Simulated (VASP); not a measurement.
# SrP2Os2 (P-3m1) in VASP: notebook, part 2 of 2

VASP 6.6.1. Earlier steps stand in the parts before.

**3. Relaxation of cell and atoms, PBEsol**

This run uses another cell than the first one, of 18.52 Å³/atom.

The input, INCAR:

```
PREC = Accurate
ENCUT = 600
EDIFF = 1E-6
ISMEAR = 0
SIGMA = 0.1
LREAL = False
LASPH = True
NELM = 80
ALGO = Normal
ISIF = 3
LWAVE = False
LCHARG = False
GGA = PS
IBRION = 2
NSW = 100
EDIFFG = -0.01
```

The input, KPOINTS:

```
Automatic mesh
0
Gamma
  12 12 6
```

The input, POSCAR:

```
SrP2Os2
1.0
    3.8897762836      0.0000000000      0.0000000000
   -1.9448881418      3.3686450767      0.0000000000
    0.0000000000      0.0000000000      7.0677767607
Sr P Os
1 2 2
Direct
    0.0000000000      0.0000000000      0.0000000000
    0.3333333333      0.6666666667      0.7029458672
    0.6666666667      0.3333333333      0.2970541328
    0.3333333333      0.6666666667      0.3711771797
    0.6666666667      0.3333333333      0.6288228203
```

Potentials or basis: VASP PAW PBE potentials, release 64 (Sr_sv, P, Os).

On the command line:

```console
$ cat potpaw_PBE.64/Sr_sv/POTCAR potpaw_PBE.64/P/POTCAR potpaw_PBE.64/Os/POTCAR > POTCAR
$ mpirun -np 1 vasp_std > vasp.out
```

OUTCAR:

```text
PREC = Accurate
   ENCUT = 600
   EDIFF = 1E-6
   ISMEAR = 0
   LREAL = False
   LASPH = True
   NELM = 80
   ISIF = 3
   GGA = PS
   IBRION = 2
   NSW = 100
   EDIFFG = -0.01

 ion  position               nearest neighbor table
   1  0.000  0.000  0.000-   2 3.07   3 3.07   3 3.07   2 3.07   3 3.07   2 3.07   4 3.45   5 3.45
                             5 3.45   4 3.45   4 3.45   5 3.45
   2  0.333  0.667  0.703-   5 2.31   5 2.31   5 2.31   4 2.34   1 3.07   1 3.07   1 3.07
   3  0.667  0.333  0.297-   4 2.31   4 2.31   4 2.31   5 2.34   1 3.07   1 3.07   1 3.07
   4  0.333  0.667  0.371-   3 2.31   3 2.31   3 2.31   2 2.34   5 2.89   5 2.89   5 2.89   1 3.45
                             1 3.45   1 3.45
   5  0.667  0.333  0.629-   2 2.31   2 2.31   2 2.31   3 2.34   4 2.89   4 2.89   4 2.89   1 3.45
                             1 3.45   1 3.45

  LATTYP: Found a hexagonal cell.
 ALAT       =     3.8897762836
 C/A-ratio  =     1.8170136906

  Lattice vectors:

 A1 = (   3.8897762836,   0.0000000000,   0.0000000000)
 A2 = (  -1.9448881418,   3.3686450767,   0.0000000000)
 A3 = (   0.0000000000,   0.0000000000,   7.0677767607)

Analysis of symmetry for initial positions (statically):
=====================================================================
 Subroutine PRICEL returns:
 Original cell was already a primitive cell.
[... 184 lines left out ...]
  -------------------------------------------------------------------------------------
  Total        0.6289329      0.6289329      0.3350029      0.0000000      0.0000000      0.0000000
  in kB       10.8805843     10.8805843      5.7955741      0.0000000      0.0000000      0.0000000
  external PRESSURE =       9.1855809 kB  Pullay stress =       0.0000000 kB
[... 260 lines left out ...]
--------------------------------------- Ionic step        8  -------------------------------------------

 number of electron      36.0000002 magnetization

 Free energy of the ion-electron system (eV)
  ---------------------------------------------------
  ext. energy  EPLUGINS =         0.00000000
  ---------------------------------------------------
  free energy    TOTEN  =       -40.38931011 eV

  energy without entropy =      -40.37443103  energy(sigma->0) =      -40.38187057

 E-fermi :   6.3969     XC(G=0): -11.2204

 val. band max:        6.3958697868   @ k =   0.1667   0.1667   0.1667
 cond. band min:       6.4195760450   @ k =  -0.0833   0.5000   0.1667
 fundamental gap:      0.0237062582
 Fermi energy:         6.3969298805

 k-point     1 :       0.0000    0.0000    0.0000
  band No.  band energies     occupation
      1     -28.3874      2.00000
      2     -10.6628      2.00000
      3     -10.3591      2.00000
      4     -10.3591      2.00000
      5      -6.7075      2.00000
      6      -5.2219      2.00000
[... 589 lines left out ...]
     21       8.9246      0.00000
     22       9.1144      0.00000

 [... further k-points ...]

------------------------ aborting loop because EDIFF is reached ----------------------------------------

  FORCE on cell =-STRESS in cart. coord.  units (eV):
  Direction    XX          YY          ZZ          XY          YZ          ZX
  --------------------------------------------------------------------------------------
  -------------------------------------------------------------------------------------
  Total       -0.0150441     -0.0150441     -0.0158282      0.0000000      0.0000000     -0.0000000
  in kB       -0.2587966     -0.2587966     -0.2722845      0.0000000      0.0000000     -0.0000000
  external PRESSURE =      -0.2632926 kB  Pullay stress =       0.0000000 kB
[... 20 lines left out ...]
  FREE ENERGIE OF THE ION-ELECTRON SYSTEM (eV)
  ---------------------------------------------------
  free  energy   TOTEN  =       -40.3893101093 eV

  energy  without entropy=      -40.3744310274  energy(sigma->0) =      -40.38187057

 reached required accuracy - stopping structural energy minimisation
```

CONTCAR:

```text
SrP2Os2
   1.00000000000000
     3.9026274876726181    0.0000000000000000    0.0000000000000000
    -1.9513137438363091    3.3797745458967414   -0.0000000000000000
     0.0000000000000000    0.0000000000000000    7.0611370429210609
  Sr              P               Os
     1     2     2
Direct
     0.0000000000000000    0.0000000000000000    0.0000000000000000
     0.3333333332999970    0.6666666667000030    0.7018760050838361
     0.6666666667000030    0.3333333332999970    0.2981239949161640
     0.3333333332999970    0.6666666667000030    0.3697381299578822
     0.6666666667000030    0.3333333332999970    0.6302618700421179

  0.00000000E+00  0.00000000E+00  0.00000000E+00
  0.00000000E+00  0.00000000E+00  0.00000000E+00
  0.00000000E+00  0.00000000E+00  0.00000000E+00
  0.00000000E+00  0.00000000E+00  0.00000000E+00
  0.00000000E+00  0.00000000E+00  0.00000000E+00
```

Wall time 32 min (1 thread of Intel Xeon 8259CL, shared host); peak memory 0.42 GiB.

What came out:

```yaml
Free_energy: -40.3893 eV
Relaxed_volume: 18.63 Å³/atom
Relaxed_cell: a = 3.903 Å, b = 3.903 Å, c = 7.061 Å, α = 90.00°, β = 90.00°, γ = 120.00°
Space_group_after_relaxing_to_0.1_Å: P-3m1 (No. 164)
Energy_gained_by_relaxing: 0.6 meV/atom
Ionic_steps: 8
Pressure_after_relaxing: 0.0 GPa
Largest_force_after_relaxing: 0.006 eV/Å
Band_gap_on_the_k_mesh: zero (bands 18 and 19 overlap by 2.35 eV)
```

Forces on the atoms (eV/Å):
```
Sr   0.000  0.000  0.000
P    0.000  0.000 -0.006
P    0.000  0.000  0.006
Os   0.000  0.000  0.004
Os   0.000  0.000 -0.004
```

Step by step:
```csv
step,energy change (eV),largest force (eV/Å),pressure (GPa),volume (Å³)
1,0.0000,0.1209,0.92,92.61
2,0.0035,0.2106,-1.81,94.04
3,-0.0017,0.0871,-0.14,93.13
4,-0.0027,0.0454,-0.06,93.12
5,-0.0030,0.0230,0.03,93.12
6,-0.0030,0.0270,0.01,93.12
7,-0.0031,0.0103,-0.03,93.14
8,-0.0031,0.0056,-0.03,93.14
```

Final structure:
```cif
data_structure
_symmetry_space_group_name_H-M 'P 1'
_symmetry_Int_Tables_number 1
_cell_length_a 3.9026
_cell_length_b 3.9026
_cell_length_c 7.0611
_cell_angle_alpha 90.000
_cell_angle_beta 90.000
_cell_angle_gamma 120.000
_cell_volume 93.14
loop_
_atom_site_label
_atom_site_type_symbol
_atom_site_fract_x
_atom_site_fract_y
_atom_site_fract_z
_atom_site_occupancy
Sr1 Sr 0.00000 0.00000 0.00000 1
P1 P 0.33333 0.66667 0.70188 1
P2 P 0.66667 0.33333 0.29812 1
Os1 Os 0.33333 0.66667 0.36974 1
Os2 Os 0.66667 0.33333 0.63026 1
```

Levels at points of the mesh, in eV from the Fermi level:
```tsv
k point	band 16	band 17	band 18	band 19	band 20	band 21
(0.00, 0.00, 0.00)	-0.44	-0.44	1.78	2.55	2.78	2.83
(0.50, 0.00, 0.00)	-1.37	-0.83	-0.70	-0.55	-0.48	1.09
(0.00, 0.00, 0.50)	-0.71	-0.71	0.69	2.36	2.36	3.27
(0.50, 0.00, 0.50)	-1.73	-1.15	-0.80	-0.48	0.16	1.95
```

Caveat: the PAW data sets were made with another functional, which shifts forces and pressure a little; spin-orbit coupling is left out, which moves the levels of the heavy elements.

The gap in the log of VASP goes by the Fermi energy; the results here count the filled bands.